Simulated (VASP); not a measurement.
A 63-atom supercell of ZnS (zinc blende) holds Zn vacancy in charge state -2. It is relaxed twice, with the total moment held at 0 and at 2 μB. Computed with PBE GGA, VASP's PBE PAW potentials (set 64) (plane waves; VASP). Settings: PREC = Normal, LREAL = Auto, ISYM = 0, NELECT = 566.0, EDIFF = 1E-5, 400 eV cut-off, 1×1×1 Γ-centred mesh, Gaussian smearing of 0.050 eV, potentials Zn S.

The cell is charged, with a uniform compensating background. The supercell is sampled at Γ alone, which is coarse: total energies, pressure and levels can be off, energies of defects by several tenths of an eV.

Question: Which spin state lies lower, and by how much?

Answer: The state with 0 μB lies lower, by 1.86 eV.

The cell is a supercell with a defect, built from ZnS (zinc blende).
